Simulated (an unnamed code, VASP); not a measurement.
# Cross-check of Cs2MoF4 between VASP and the unnamed code

Aim: how closely do two programs agree when they are given the same cell, functional and k mesh? The cell is generated by rule, not measured, and may not be a known phase. The two relaxations start from unlike cells of this crystal (the structure described is the unnamed code's start), so only their ends are compared.

Method: plane waves, with VASP 6.6.1 beside it; LDA, in the unnamed code.

The structure was built from a prototype and need not be the compound's stable phase.

### 1. Set-up

Symmetry: I4/mmm, No. 139, tetragonal system. Conventional cell: a = 4.371 Å, b = 4.371 Å, c = 14.424 Å, α = 90.00°, β = 90.00°, γ = 90.00°. Nearest to Cs lie 9 F at 2.89 to 3.09 Å. Nearest to Mo lie 6 F at 2.19 to 2.23 Å. Nearest to F lie 2 Mo at 2.19 Å and 4 Cs at 3.02 Å. Nearest to F lie 1 Mo at 2.23 Å and 5 Cs at 2.89 to 3.09 Å. Farther neighbours and most contacts between anions are not listed.

Structure file:

```xyz
7
Lattice="-2.1854 2.1854 7.2118 2.1854 -2.1854 7.2118 2.1854 2.1854 -7.2118" Properties=species:S:1:pos:R:3 pbc="T T T"
Cs    0.0000    0.0000    5.1204
Cs    0.0000    0.0000    9.3032
Mo    0.0000    0.0000    0.0000
F     2.1854    0.0000    0.0000
F     0.0000    2.1854    0.0000
F     0.0000    0.0000    2.2291
F     0.0000    0.0000   12.1945
```

### 2. VASP: relaxation of cell and atoms, LDA

The relaxed volume is the usual yardstick between codes: in a stiff, nearly cubic crystal its relative difference is about their pressure difference at one cell divided by the bulk modulus.

Lines of VASP's logs that name or quote its potential files are left out.

File INCAR:

```
SYSTEM = Cs2MoF4
PREC = Accurate
ENCUT = 600
EDIFF = 1E-07
NELM = 120
ISMEAR = -1
SIGMA = 0.02
LREAL = .FALSE.
ALGO = Normal
GGA = PW92
NBANDS = 37
LASPH = .TRUE.
LORBIT = 11
LWAVE = .FALSE.
LCHARG = .FALSE.
ISIF = 3
IBRION = 2
NSW = 80
EDIFFG = -0.005
GGA_COMPAT = .FALSE.
NELMIN = 4
KPAR = 2
```

File POSCAR:

```
Cs2MoF4
1.0
   -2.0915279767      2.0915279767      7.1484762117
    2.0915279767     -2.0915279767      7.1484762117
    2.0915279767      2.0915279767     -7.1484762117
Cs Mo F
2 1 4
Direct
    0.3519853235      0.3519853235      0.0000000000
    0.6480146765      0.6480146765      0.0000000000
    0.0000000000      0.0000000000      0.0000000000
    0.0000000000      0.5000000000      0.5000000000
    0.5000000000      0.0000000000      0.5000000000
    0.1487564300      0.1487564300      0.0000000000
    0.8512435700      0.8512435700      0.0000000000
```

File KPOINTS:

```
Automatic mesh
0
Gamma
8 8 8
0 0 0
```

Potentials, in the order of the species: Cs_sv, Mo_sv and F (LDA family, release 64).

Started as:

```
$ mpirun -np 2 vasp_std
```

Numbers of over 12 decimals in the logs are rounded to 6 here.

The log of the run:

```text
[banner, memory and clock lines left out]
running    2 mpi-ranks, on    1 nodes
 distrk:  each k-point on    1 cores,    2 groups
 distr:  one band on    1 cores,    1 groups

 POSCAR found type information on POSCAR CsMoF
 POSCAR found :  3 types and       7 ions
|                                                                             |
|               ----> ADVICE to this user running VASP <----                  |
|                                                                             |
|     You enforced a specific xc type in the INCAR file but a different       |
|     [... a line on the potential file left out ...]
|     I HOPE YOU KNOW WHAT YOU ARE DOING!                                     |
|                                                                             |

 LDA part: xc-table for (Slater(with rela. corr.)+PW92), standard interpolation
 POSCAR, INCAR and KPOINTS ok, starting setup
 FFT: planning ... GRIDC
 FFT: planning ... GRID_SOFT
 FFT: planning ... GRID
 WAVECAR not read
 entering main loop
       N       E                     dE             d eps       ncg     rms          rms(c)
DAV:   1     0.550679670248E+03    0.55068E+03   -0.34509E+04  4366   0.172E+03
DAV:   2    -0.904136451695E+01   -0.55972E+03   -0.54955E+03  5607   0.398E+02
DAV:   3    -0.415286085016E+02   -0.32487E+02   -0.32228E+02  4927   0.982E+01
DAV:   4    -0.419397812917E+02   -0.41117E+00   -0.40932E+00  5550   0.112E+01
DAV:   5    -0.419434885317E+02   -0.37072E-02   -0.37052E-02  5217   0.985E-01    0.221E+01
DAV:   6    -0.386593102516E+02    0.32842E+01   -0.15837E+01  4858   0.292E+01    0.106E+01
DAV:   7    -0.385700502103E+02    0.89260E-01   -0.17624E+00  4915   0.772E+00    0.771E+00
DAV:   8    -0.385139271335E+02    0.56123E-01   -0.25005E-01  5134   0.352E+00    0.177E+00
DAV:   9    -0.385017467839E+02    0.12180E-01   -0.84135E-02  4766   0.167E+00    0.229E-01
DAV:  10    -0.385010900617E+02    0.65672E-03   -0.45067E-03  5207   0.438E-01    0.284E-01
DAV:  11    -0.385011639524E+02   -0.73891E-04   -0.12141E-03  4896   0.180E-01    0.369E-02
DAV:  12    -0.385011526020E+02    0.11350E-04   -0.88633E-05  5318   0.584E-02    0.138E-02
DAV:  13    -0.385011572264E+02   -0.46244E-05   -0.39443E-05  4841   0.276E-02    0.586E-03
DAV:  14    -0.385011562417E+02    0.98464E-06   -0.37263E-06  5156   0.889E-03    0.248E-03
DAV:  15    -0.385011562910E+02   -0.49242E-07   -0.19029E-06  4871   0.705E-03    0.185E-03
DAV:  16    -0.385011562407E+02    0.50273E-07   -0.58801E-07  4431   0.475E-03
   1 F= -.38501156E+02 E0= -.38498081E+02  d E =-.385012E+02
 curvature:   0.00 expect dE= 0.000E+00 dE for cont linesearch  0.000E+00
 trial: gam= 0.00000 g(F)=  0.877E-07 g(S)=  0.277E-04 ort = 0.000E+00 (trialstep = 0.100E+01)
 search vector abs. value=  0.278E-04
 bond charge predicted
       N       E                     dE             d eps       ncg     rms          rms(c)
DAV:   1    -0.385015187503E+02   -0.36246E-03   -0.78500E-03  4848   0.591E-01    0.140E-01
DAV:   2    -0.385011922030E+02    0.32655E-03   -0.11827E-03  4868   0.215E-01    0.425E-02
DAV:   3    -0.385011723418E+02    0.19861E-04   -0.95943E-05  5017   0.615E-02    0.148E-02
DAV:   4    -0.385011697317E+02    0.26101E-05   -0.81758E-06  4892   0.150E-02    0.739E-03
DAV:   5    -0.385011693277E+02    0.40402E-06   -0.29394E-06  5147   0.971E-03    0.200E-03
DAV:   6    -0.385011693191E+02    0.86766E-08   -0.25987E-07  3687   0.325E-03
   2 F= -.38501169E+02 E0= -.38498089E+02  d E =-.130783E-04
 trial-energy change:   -0.000013  1 .order   -0.000011   -0.000028    0.000005
 step:   0.8805(harm=  0.8489)  dis= 0.00003  next Energy=   -38.501170 (dE=-0.134E-04)
 reached required accuracy - stopping structural energy minimisation
```

From OUTCAR (step 2):

```text
ion  position               nearest neighbor table
   1  0.352  0.352  0.000-
   2  0.648  0.648  0.000-
   3  0.000  0.000  0.000-   4 2.09   5 2.09   4 2.09   5 2.09   6 2.13   7 2.13
   4  0.000  0.500  0.500-   3 2.09   3 2.09
   5  0.500  0.000  0.500-   3 2.09   3 2.09
   6  0.149  0.149  0.000-   3 2.13
   7  0.851  0.851  0.000-   3 2.13

  LATTYP: Found a body centered tetragonal cell.
 ALAT       =     4.1830559534
 C/A-ratio  =     3.4178248110

 Subroutine GETGRP returns: Found 16 space group operations
 (whereof 16 operations were pure point group operations)

The static configuration has the point symmetry D_4h.

 Found     59 irreducible k-points:

   k-points           NKPTS =     59   k-points in BZ     NKDIM =     59   number of bands    NBANDS=     37

   dimension x,y,z NGX =    64 NGY =   64 NGZ =   64
   dimension x,y,z NGXF=   128 NGYF=  128 NGZF=  128

   ENCUT  =  600.0 eV  44.10 Ry    6.64 a.u.  15.45 15.45 15.45*2*pi/ulx,y,z

   NELECT =      60.0000    total number of electrons

 k-points in reciprocal lattice and weights: Automatic mesh
   0.00000000  0.00000000  0.00000000       0.002
   0.12500000  0.00000000  0.00000000       0.016
   0.25000000  0.00000000  0.00000000       0.016
   0.37500000 -0.00000000  0.00000000       0.016
   0.50000000  0.00000000  0.00000000       0.008
   0.12500000  0.12500000  0.00000000       0.016
   0.25000000  0.12500000  0.00000000       0.031
   0.37500000  0.12500000 -0.00000000       0.031
   0.50000000  0.12500000  0.00000000       0.031
[...]
-0.37500000 -0.37500000  0.37500000       0.004
   0.50000000  0.50000000  0.50000000       0.002

 average (electrostatic) potential at core
       1 -45.9383       2 -45.9383       3 -76.6916       4 -76.9286       5 -76.9286
       6 -75.6669       7 -75.6669

 E-fermi :   5.6356

 k-point     1 :       0.0000    0.0000    0.0000
  band No.  band energies     occupation
    ...
     27      -0.6771      2.00000
     28      -0.6771      2.00000
     29       4.3586      2.00000
     30       4.8573      2.00000
     31       4.8573      2.00000
     32       6.3104      0.00000
     33       6.3255      0.00000
     34       6.9769      0.00000
     35       7.2660      0.00000
     36       8.2400      0.00000
    ...

 k-point     2 :       0.1250    0.0000    0.0000
  band No.  band energies     occupation
    ...
     27      -0.7479      2.00000
     28      -0.7004      2.00000
     29       4.5200      2.00000
     30       4.8797      2.00000
     31       4.9892      2.00000
     32       6.5051      0.00000
     33       6.6478      0.00000
     34       7.1646      0.00000
     35       7.4106      0.00000
     36       8.4929      0.00000
    ...

 k-point     3 :       0.2500    0.0000    0.0000
  band No.  band energies     occupation
    ...
     27      -0.9355      2.00000
     28      -0.7409      2.00000
     29       4.9055      2.00000
     30       4.9356      2.00000
     31       5.3406      2.00000
     32       6.7129      0.00000
     33       7.2861      0.00000
     34       7.5466      0.00000
     35       7.9688      0.00000
     36       8.9263      0.00000
    ...

  Total       -0.0074307     -0.0074307     -0.0040302      0.0000000     -0.0000000      0.0000000
  in kB       -0.0951072     -0.0951072     -0.0515829      0.0000000     -0.0000000      0.0000000
  external PRESSURE =      -0.0805991 kB  Pullay stress =       0.0000000 kB

  energy-cutoff  :      600.00
  volume of cell :      125.18
      direct lattice vectors                 reciprocal lattice vectors
    -2.091998545  2.091998545  7.150619475     0.000000000  0.239005902  0.069924012
     2.091998545 -2.091998545  7.150619475     0.239005902  0.000000000  0.069924012
     2.091998545  2.091998545 -7.150619475     0.239005902  0.239005902  0.000000000

 POSITION                                       TOTAL-FORCE (eV/Angst)
 -----------------------------------------------------------------------------------
      0.00000      0.00000      5.03379        -0.000000     -0.000000      0.001150
      2.09200      2.09200      2.11682        -0.000000     -0.000000     -0.001150
      0.00000      0.00000      0.00000        -0.000000     -0.000000     -0.000000
      2.09200      0.00000      0.00000        -0.000000     -0.000000     -0.000000
      0.00000      2.09200      0.00000        -0.000000     -0.000000     -0.000000
      0.00000      0.00000      2.12743         0.000000      0.000000     -0.004929
      2.09200      2.09200      5.02318         0.000000      0.000000      0.004929
 -----------------------------------------------------------------------------------
    total drift:                                0.000000     -0.000000     -0.000000

  FREE ENERGIE OF THE ION-ELECTRON SYSTEM (eV)
  ---------------------------------------------------
  free  energy   TOTEN  =       -38.5011693191 eV

  energy  without entropy=      -38.4950094937  energy(sigma->0) =      -38.49808941

 reached required accuracy - stopping structural energy minimisation

 total charge
# of ion       s       p       d       tot
------------------------------------------
    1        1.828   4.688   0.061   6.577
    2        1.828   4.688   0.061   6.577
    3        2.169   6.109   4.030  12.308
    4        1.718   4.350   0.000   6.068
    5        1.718   4.350   0.000   6.068
    6        1.721   4.333   0.000   6.055
    7        1.721   4.333   0.000   6.055
--------------------------------------------------
tot         12.704  32.852   4.152  49.708

[... 3 further parts left out ...]
```

CONTCAR:

```
Cs2MoF4
   1.00000000000000
    -2.0919985446752638    2.0919985446752638    7.1506194745189555
     2.0919985446752638   -2.0919985446752638    7.1506194745189555
     2.0919985446752638    2.0919985446752638   -7.1506194745189555
  Cs              Mo              F
     2     1     4
Direct
     0.3519831064278461    0.3519831064278461    0.0000000000000000
     0.6480168935721540    0.6480168935721540    1.0000000000000000
     0.0000000000000000    0.0000000000000000    0.0000000000000000
     0.0000000000000000    0.5000000000000000    0.5000000000000000
     0.5000000000000000    0.0000000000000000    0.5000000000000000
     0.1487587610809955    0.1487587610809955    0.0000000000000000
     0.8512412389190045    0.8512412389190045    1.0000000000000000
```

This run has no spin polarisation, so a moment on Mo, if there is one, isn't seen. The run keeps the 16 symmetry operations of its start, so it cannot find a distortion of lower symmetry.

(Part 1 of 2 ends here.)

[Lines on the potential files, build, host, timing and source positions are cut from VASP's logs without a mark.]

[Logs are printed without paths, hosts, clocks, repeated set-up lines and the standing remarks that a program may print on its own settings, such as how far it seeks lower states.]

[Hosts, paths, dates, database ids (printed as entryN), source tags and the programs' standing remarks are cut or masked in the printed files.]

[VASP runs that did not converge can be left out without a line of their own.]
